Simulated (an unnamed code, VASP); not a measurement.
# Zr2COF (Zr2COF MXene bilayer, AB) in two plane-wave programs

Aim: how closely do two programs agree when they are given the same cell, functional and k mesh? The cell is taken from a series of runs on this material, whose earlier steps may have relaxed, scaled, displaced or heated it; both programs get it as it stands.

Program: the unnamed code. Level of theory: plane waves, with VASP 6.6.1 beside it; PBE with D3(BJ). Results are calculated unless marked as measured.

### 1. The starting structure

The cell holds 10 atoms: 2 F, 4 Zr, 2 C and 2 O. Cell: a = 3.271 Å, b = 3.271 Å, c = 30.763 Å, α = 90.0°, β = 90.0°, γ = 120.0°. Vacuum lies along c.

### 2. VASP: single point, PBE with D3(BJ)

With cell and atoms fixed, the geometry can't cause a difference; cores, projectors, grids and the points listed under the comparison can.

Lines of VASP's logs that name or quote its potential files are left out.

Input file INCAR:

```
SYSTEM = Zr2COF
PREC = Accurate
ENCUT = 520
EDIFF = 1E-06
NELM = 120
ISMEAR = -1
SIGMA = 0.02585
LREAL = .FALSE.
ALGO = Normal
GGA = PE
IVDW = 12
NBANDS = 51
LASPH = .TRUE.
LORBIT = 11
LWAVE = .FALSE.
LCHARG = .FALSE.
ISIF = 2
LDIPOL = .TRUE.
IDIPOL = 3
DIPOL = 0.5 0.5 0.503
LVHAR = .TRUE.
GGA_COMPAT = .FALSE.
NELMDL = -8
KPAR = 2
```

Input file POSCAR:

```
Zr2COF
1.0
    3.2714119690      0.0000000000      0.0000000000
   -1.6357059845      2.8331258714      0.0000000000
    0.0000000000      0.0000000000     30.7632911095
F Zr C O
2 4 2 2
Direct
    0.3333333333      0.6666666667      0.2925564748
    0.6666666666      0.3333333334      0.5479247298
    0.6666666666      0.3333333334      0.3356697049
    0.3333333333      0.6666666667      0.4217765867
    1.0000000000      0.0000000000      0.5894982052
    0.6666666666      0.3333333334      0.6761044287
    1.0000000000      0.0000000000      0.3757724734
    0.3333333333      0.6666666667      0.6296977508
    0.6666666666      0.3333333334      0.4539573051
    1.0000000000      0.0000000000      0.7074435252
```

Input file KPOINTS:

```
Automatic mesh
0
Gamma
18 18 1
0 0 0
```

The projector-augmented-wave data sets are F, Zr_sv, C and O (PBE family, release 64).

Launch:

```bash
mpirun -np 2 vasp_std
```

Numbers of over 12 decimals in the logs are rounded to 6 here.

The program printed:

```text
[banner, memory and clock lines left out]
running    2 mpi-ranks, on    1 nodes
 distrk:  each k-point on    1 cores,    2 groups
 distr:  one band on    1 cores,    1 groups

 POSCAR found type information on POSCAR F ZrC O
 POSCAR found :  4 types and      10 ions
 LDA part: xc-table for (Slater+PW92), standard interpolation
 POSCAR, INCAR and KPOINTS ok, starting setup
 FFT: planning ... GRIDC
 FFT: planning ... GRID_SOFT
 FFT: planning ... GRID
 WAVECAR not read
 entering main loop
       N       E                     dE             d eps       ncg     rms          rms(c)
DAV:   1     0.883807934896E+03    0.88381E+03   -0.42967E+04  4182   0.147E+03
DAV:   2    -0.150066478507E+02   -0.89881E+03   -0.87632E+03  4618   0.429E+02
DAV:   3    -0.972287712045E+02   -0.82222E+02   -0.81466E+02  5134   0.119E+02
DAV:   4    -0.105298026694E+03   -0.80693E+01   -0.80583E+01  6940   0.309E+01
DAV:   5    -0.105794668319E+03   -0.49664E+00   -0.49659E+00  5460   0.590E+00
DAV:   6    -0.105805080868E+03   -0.10413E-01   -0.10412E-01  5852   0.910E-01
DAV:   7    -0.105805453484E+03   -0.37262E-03   -0.37260E-03  5572   0.164E-01
DAV:   8    -0.105805465746E+03   -0.12262E-04   -0.12261E-04  5620   0.308E-02    0.439E+01
DAV:   9    -0.896792997323E+02    0.16126E+02   -0.10364E+02  4862   0.445E+01    0.175E+01
DAV:  10    -0.176416061438E+03   -0.86737E+02   -0.48194E+02  5923   0.353E+01    0.535E+01
DAV:  11    -0.832686824906E+02    0.93147E+02   -0.47539E+02  5323   0.361E+01    0.968E+00
DAV:  12    -0.893796400346E+02   -0.61110E+01   -0.67120E+01  4652   0.215E+01    0.549E+00
DAV:  13    -0.885379539341E+02    0.84169E+00   -0.60933E+00  4945   0.794E+00    0.362E+00
DAV:  14    -0.885638874815E+02   -0.25934E-01   -0.51304E-01  5476   0.256E+00    0.301E+00
[...]
DAV:  28    -0.880873027213E+02   -0.71739E-04   -0.10886E-05  3756   0.124E-02    0.607E-03
DAV:  29    -0.880873145266E+02   -0.11805E-04   -0.47018E-06  4020   0.994E-03    0.242E-03
DAV:  30    -0.880873312054E+02   -0.16679E-04   -0.10471E-06  3308   0.437E-03    0.240E-03
DAV:  31    -0.880873390199E+02   -0.78146E-05   -0.35191E-07  2828   0.259E-03    0.178E-03
DAV:  32    -0.880873442603E+02   -0.52404E-05   -0.22723E-07  2660   0.155E-03    0.198E-03
DAV:  33    -0.880873503978E+02   -0.61374E-05   -0.49432E-07  2868   0.205E-03    0.129E-03
DAV:  34    -0.880873515384E+02   -0.11407E-05   -0.13156E-07  2508   0.136E-03    0.817E-04
DAV:  35    -0.880873520274E+02   -0.48902E-06   -0.87165E-08  2404   0.122E-03
   1 F= -.90372891E+02 E0= -.90368664E+02  d E =-.845319E-02
```

Parts of OUTCAR (step 2):

```text
ion  position               nearest neighbor table
   1  0.333  0.667  0.293-   3 2.31   3 2.31   3 2.31
   2  0.667  0.333  0.548-   5 2.28   5 2.28   5 2.28
   3  0.667  0.333  0.336-   7 2.26   7 2.26   7 2.26   1 2.31   1 2.31   1 2.31   4 3.25   4 3.25
                             4 3.25
   4  0.333  0.667  0.422-   9 2.13   9 2.13   9 2.13   7 2.36   7 2.36   7 2.36   3 3.25   3 3.25
                             3 3.25
   5  0.000  0.000  0.589-   8 2.26   8 2.26   8 2.26   2 2.28   2 2.28   2 2.28   6 3.27   6 3.27
                             6 3.27
   6  0.667  0.333  0.676-  10 2.12  10 2.12  10 2.12   8 2.37   8 2.37   8 2.37   5 3.27   5 3.27
                             5 3.27
   7  0.000  0.000  0.376-   3 2.26   3 2.26   3 2.26   4 2.36   4 2.36   4 2.36
   8  0.333  0.667  0.630-   5 2.26   5 2.26   5 2.26   6 2.37   6 2.37   6 2.37
   9  0.667  0.333  0.454-   4 2.13   4 2.13   4 2.13
  10  0.000  0.000  0.707-   6 2.12   6 2.12   6 2.12

  LATTYP: Found a hexagonal cell.
 ALAT       =     3.2714119690
 C/A-ratio  =     9.4036738268

 Subroutine GETGRP returns: Found  6 space group operations
 (whereof  6 operations were pure point group operations)

The static configuration has the point symmetry C_3v.

 Found     37 irreducible k-points:

   k-points           NKPTS =     37   k-points in BZ     NKDIM =     37   number of bands    NBANDS=     51

   dimension x,y,z NGX =    24 NGY =   24 NGZ =  240
   dimension x,y,z NGXF=    48 NGYF=   48 NGZF=  480

   ENCUT  =  520.0 eV  38.22 Ry    6.18 a.u.   6.08  6.08 57.20*2*pi/ulx,y,z

   NELECT =      82.0000    total number of electrons

 k-points in reciprocal lattice and weights: Automatic mesh
   0.00000000  0.00000000  0.00000000       0.003
   0.05555556 -0.00000000  0.00000000       0.019
   0.11111111 -0.00000000  0.00000000       0.019
   0.16666667  0.00000000  0.00000000       0.019
   0.22222222 -0.00000000  0.00000000       0.019
   0.27777778  0.00000000  0.00000000       0.019
   0.33333333 -0.00000000  0.00000000       0.019
   0.38888889 -0.00000000  0.00000000       0.019
   0.44444444 -0.00000000  0.00000000       0.019
[...]
0.33333333  0.27777778  0.00000000       0.037
   0.33333333  0.33333333  0.00000000       0.006

 dipolmoment           0.000000      0.000000      0.076712 electrons x Angstroem

 average (electrostatic) potential at core
       1 -80.6437       2 -80.6638       3 -82.9441       4 -82.5846       5 -83.0172
       6 -82.6434       7 -52.7146       8 -52.7395       9 -74.2286      10 -74.2773

 E-fermi :   1.4973

 k-point     1 :       0.0000    0.0000    0.0000
  band No.  band energies     occupation
    ...
     36      -1.5109      2.00000
     37      -0.6334      2.00000
     38      -0.6334      2.00000
     39      -0.6022      2.00000
     40      -0.6022      2.00000
     41       2.2395      0.00000
     42       2.2395      0.00000
     43       2.2530      0.00000
     44       2.2530      0.00000
     45       2.4648      0.00000
    ...

 k-point     2 :       0.0556   -0.0000    0.0000
  band No.  band energies     occupation
    ...
     36      -1.4911      2.00000
     37      -0.7510      2.00000
     38      -0.7182      2.00000
     39      -0.6628      2.00000
     40      -0.6350      2.00000
     41       2.1173      0.00000
     42       2.1235      0.00000
     43       2.2903      0.00000
     44       2.2997      0.00000
     45       2.5466      0.00000
    ...

 k-point     3 :       0.1111   -0.0000    0.0000
  band No.  band energies     occupation
    ...
     36      -1.4947      2.00000
     37      -1.0278      2.00000
     38      -0.9727      2.00000
     39      -0.7391      2.00000
     40      -0.7198      2.00000
     41       1.8651      0.00000
     42       1.8866      0.00000
     43       2.4420      0.00000
     44       2.4438      0.00000
     45       2.6108      0.00000
    ...

 Edisp (eV)   -2.28554

  Total       0.16000     0.16000     0.05357     0.00000    -0.00000     0.00000
  in kB       0.89910     0.89910     0.30100     0.00000    -0.00000     0.00000
  external pressure =        0.70 kB  Pullay stress =        0.00 kB

  energy-cutoff  :      520.00
  volume of cell :      285.12
      direct lattice vectors                 reciprocal lattice vectors
     3.271411969  0.000000000  0.000000000     0.305678407  0.176483511  0.000000000
    -1.635705984  2.833125871  0.000000000     0.000000000  0.352967021  0.000000000
     0.000000000  0.000000000 30.763291109     0.000000000  0.000000000  0.032506275

 POSITION                                       TOTAL-FORCE (eV/Angst)
 -----------------------------------------------------------------------------------
     -0.00000      1.88875      9.00000        -0.000000      0.000000     -0.018964
      1.63571      0.94438     16.85597        -0.000000      0.000000     -0.020929
      1.63571      0.94438     10.32630         0.000000     -0.000000     -0.009870
     -0.00000      1.88875     12.97524        -0.000000     -0.000000     -0.009513
      0.00000      0.00000     18.13490         0.000000     -0.000000     -0.002511
      1.63571      0.94438     20.79920        -0.000000      0.000000     -0.009598
      0.00000      0.00000     11.56000         0.000000     -0.000000      0.009438
     -0.00000      1.88875     19.37158         0.000000     -0.000000      0.006821
      1.63571      0.94438     13.96522         0.000000      0.000000      0.027137
      0.00000      0.00000     21.76329         0.000000     -0.000000      0.027989
 -----------------------------------------------------------------------------------
    total drift:                                0.000002     -0.000001      0.000574

  FREE ENERGIE OF THE ION-ELECTRON SYSTEM (eV)
  ---------------------------------------------------
  free  energy   TOTEN  =       -90.3728905684 eV

  energy  without entropy=      -90.3644373760  energy(sigma->0) =      -90.36866397

 vacuum level on the upper side and lower side of the slab         6.719         5.221

 total charge
# of ion       s       p       d       tot
------------------------------------------
    1        1.738   4.349   0.000   6.086
    2        1.740   4.351   0.000   6.091
    3        2.170   6.011   1.668   9.850
    4        2.174   6.052   1.538   9.763
    5        2.171   6.015   1.653   9.839
    6        2.174   6.053   1.533   9.761
    7        0.878   1.535   0.000   2.413
    8        0.878   1.534   0.000   2.412
    9        1.569   3.465   0.000   5.034
   10        1.570   3.467   0.000   5.038
--------------------------------------------------
tot         17.062  42.833   6.392  66.287

[... 3 further parts left out ...]
```

[end of part 1 of 2]

[Lines on the potential files, build, host, timing and source positions are cut from VASP's logs without a mark.]

[Logs are printed without paths, hosts, clocks, repeated set-up lines and the standing remarks that a program may print on its own settings, such as how far it seeks lower states.]

[Hosts, paths, dates, database ids (printed as entryN), source tags and the programs' standing remarks are cut or masked in the printed files.]

[VASP runs that did not converge can be left out without a line of their own.]
